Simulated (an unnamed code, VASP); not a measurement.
# Cross-check of LaH3 between VASP and the unnamed code, part 2 of 2

One calculation is typed for both programs; each brings its own data sets. How far apart do they land? The cell is generated by rule, not measured, and may not be a known phase. The cell is taken from a series of runs on this material, whose earlier steps may have relaxed, scaled, displaced or heated it; both programs get it as it stands.

VASP 6.6.1 and the unnamed code.

So far: The structure; VASP: relaxation of cell and atoms, PBE, pair 1; the unnamed code: relaxation of cell and atoms, PBE, pair 1; Comparison.

## Step 5: unnamed code: relaxation of cell and atoms, PBE, pair 2

Level of this step: the unnamed code beside VASP: Kohn-Sham DFT, plane waves, PBE (unnamed code).

The relaxed volume is the usual yardstick between codes: in a stiff, nearly cubic crystal its relative difference is about their pressure difference at one cell divided by the bulk modulus. Its start cell is another than that of the pair before, and may be another structure of the material.

The cell is taken from a series of runs on this material, whose earlier steps may have relaxed, scaled, displaced or heated it; both programs get it as it stands.

Input file input.yaml:

```yaml
crystal:
  lattice:
    - [2.4899987985, 1.4376014766, 3.1242465385]
    - [-2.4899987985, 1.4376014766, 3.1242465385]
    - [0.0, -2.8752029531, 3.1242465385]
  atoms:
    - { symbol: La, position: [0.0, 0.0, 0.0] }
    - { symbol: H, position: [0.8280359383, 0.5, 0.1719640617] }
    - { symbol: H, position: [0.5, 0.1719640617, 0.8280359383] }
    - { symbol: H, position: [0.1719640617, 0.8280359383, 0.5] }
kpoints:
  mp_grid: { grid: [6, 6, 6] }
hamiltonian:
  xc: pbe
scf:
  occupations: { method: fixed }
output:
  forces: true
  stress: true
  eigenvalues: true
relax:
  adjacent_minimum: "off"
  f_tol: 0.001
  max_steps: 60
  cell: { stress_tol: 0.01 }
```

On the command line:

```
$ dft run input.yaml --threads 4 --pin off --max-ram 7168MiB --backend cpu --events-out ev --progress --plain --runs-dir out
```

Numbers of over 12 decimals in the logs are rounded to 6 here.

Output:

```text
[...]
Crystal: 4 atoms, lattice volume = 67.102 Å³
Basis set: ecut = 420 eV, 1301 PW (Γ), exchange–correlation on 60×60×60 points (8 copies of the dense FFT grid, shifted against one another)
Bands: 11, of which v1, the nominal top of the filled ones, is band 7 counted from 1 (6 counted from 0)
Symmetry: 6 space group operations
[...]
k-points: 32 of 216 (time reversal used)
[...]
--- Relaxed structure (3 steps of the walk, 2 accepted, 1 SCFs on fresh bases) ---
[...]
cell:  # Å, volume = 67.1044 Å³
    - [2.490145, 1.437686, 3.123999]
    - [-2.490145, 1.437686, 3.123999]
    - [0, -2.875372, 3.123999]
  atoms:
    - { symbol: La, position: [0, 0, 0] }
    - { symbol: H, position: [0.827911, 0.500000, 0.172089] }
    - { symbol: H, position: [0.500000, 0.172089, 0.827911] }
    - { symbol: H, position: [0.172089, 0.827911, 0.500000] }
[key lines of the parts left out:]
SCF converged after 4 iterations
Free energy (F): -6298.551113 eV
Fermi energy:    3.473339 eV
P = ⅓ Tr σ = 0.0004 GPa (0.004 kbar)
```

Elapsed: 3 s, on 4 threads of Arm Neoverse V2, shared host; peak memory 0.37 GiB.

## Step 6: VASP: relaxation of cell and atoms, PBE, pair 2

The same cell, functional and mesh now go to VASP, with its own data sets.

Input file INCAR:

```
SYSTEM = LaH3
PREC = Accurate
ENCUT = 500
EDIFF = 1E-07
NELM = 200
ISMEAR = 0
SIGMA = 0.01
LREAL = .FALSE.
ALGO = Normal
GGA = PE
NBANDS = 13
LASPH = .TRUE.
LORBIT = 11
LWAVE = .FALSE.
LCHARG = .FALSE.
ISIF = 3
IBRION = 2
NSW = 80
EDIFFG = -0.005
GGA_COMPAT = .FALSE.
NELMIN = 4
EFERMI = MIDGAP
LMAXMIX = 6
KPAR = 2
```

Input file POSCAR:

```
LaH3
1.0
    2.4899990000      1.4376010000      3.1242470000
   -2.4899990000      1.4376010000      3.1242470000
    0.0000000000     -2.8752030000      3.1242470000
La H
1 3
Direct
    0.0000000000      0.0000000000      0.0000000000
    0.8280359405      0.5000000000      0.1719640595
    0.5000000000      0.1719640595      0.8280359405
    0.1719640595      0.8280359405      0.5000000000
```

Input file KPOINTS:

```
Automatic mesh
0
Gamma
6 6 6
0 0 0
```

PAW data sets: La and H (PBE family, release 64).

On the command line:

```
$ mpirun -np 2 vasp_std
```

Output:

```text
[... set-up lines as in an earlier step ...]
 entering main loop
       N       E                     dE             d eps       ncg     rms          rms(c)
DAV:   1     0.125055051448E+03    0.12506E+03   -0.47925E+03   832   0.121E+03
DAV:   2    -0.680314332204E+01   -0.13186E+03   -0.12469E+03  1216   0.197E+02
DAV:   3    -0.165536955003E+02   -0.97506E+01   -0.96982E+01  1064   0.972E+01
DAV:   4    -0.170939196131E+02   -0.54022E+00   -0.53966E+00  1606   0.164E+01
[...]
DAV:  12    -0.158992032230E+02    0.32629E-04   -0.26121E-04  1556   0.135E-01    0.712E-03
DAV:  13    -0.158992049827E+02   -0.17597E-05   -0.13488E-05  1398   0.306E-02    0.798E-04
DAV:  14    -0.158992050042E+02   -0.21492E-07   -0.40802E-07  1516   0.405E-03
   1 F= -.15899205E+02 E0= -.15899205E+02  d E =-.158992E+02
[... from here on, the cycles between the ionic steps are left out ...]
   2 F= -.15899342E+02 E0= -.15899342E+02  d E =-.136504E-03
   3 F= -.15899356E+02 E0= -.15899356E+02  d E =-.150777E-03
   4 F= -.15899371E+02 E0= -.15899371E+02  d E =-.150400E-04
   5 F= -.15899409E+02 E0= -.15899409E+02  d E =-.535502E-04
   6 F= -.15899455E+02 E0= -.15899455E+02  d E =-.989768E-04
[...]
reached required accuracy - stopping structural energy minimisation
```

Hardware: 2 MPI ranks of AMD EPYC 7B13 (Zen 3), shared host.

From OUTCAR (step 6):

```text
  Total        0.0004461      0.0004461     -0.0029874      0.0000000      0.0000000      0.0000000
  in kB        0.0107270      0.0107270     -0.0718389      0.0000000      0.0000000      0.0000000
  external PRESSURE =      -0.0167949 kB  Pullay stress =       0.0000000 kB

 POSITION                                       TOTAL-FORCE (eV/Angst)
 -----------------------------------------------------------------------------------
     -2.48147     -1.43268      6.24698         0.000000      0.000000      0.000000
      0.81225      1.40685      4.68524        -0.002200     -0.003811     -0.000000
      0.81225     -1.40685      4.68524        -0.002200      0.003811      0.000000
     -1.62449     -0.00000      4.68524         0.004401     -0.000000     -0.000000
 -----------------------------------------------------------------------------------
    total drift:                                0.000002     -0.000000      0.000000

  FREE ENERGIE OF THE ION-ELECTRON SYSTEM (eV)
  ---------------------------------------------------
  free  energy   TOTEN  =       -15.8994547577 eV

  energy  without entropy=      -15.8994547577  energy(sigma->0) =      -15.89945476

[... 1 part as in an earlier step ...]

[... 3 further parts left out ...]
[key lines of the parts left out:]
E-fermi :   2.3943
```

The run keeps the 6 symmetry operations of its start, so it cannot find a distortion of lower symmetry.

## Step 7: Side by side

Both answers:

```
                                         quantity  unnamed  VASP  difference
                                      volume (Å³)   67.10  66.63     +0.72 %
edge a after relaxation, in the typed setting (Å)   4.246  4.239     +0.17 %
```

## Step 8: What came out

```
difference in volume (relaxation of cell and atoms, PBE, pair 1) : 0.45 %
difference in volume (relaxation of cell and atoms, PBE, pair 2) : 0.72 %
```

In words: The difference in volume is 0.72 % (relaxation of cell and atoms, PBE, pair 2), within the 1.2 % picked in this series as the mark of a large difference, as far as the stopping tolerances let one tell. How closely two codes agree says nothing of how well the functional describes the real material.

[Lines on the potential files, build, host, timing and source positions are cut from VASP's logs without a mark.]

[Logs are printed without paths, hosts, clocks, repeated set-up lines and the standing remarks that a program may print on its own settings, such as how far it seeks lower states.]

[Hosts, paths, dates, database ids (printed as entryN), source tags and the programs' standing remarks are cut or masked in the printed files.]

[VASP runs that did not converge can be left out without a line of their own.]
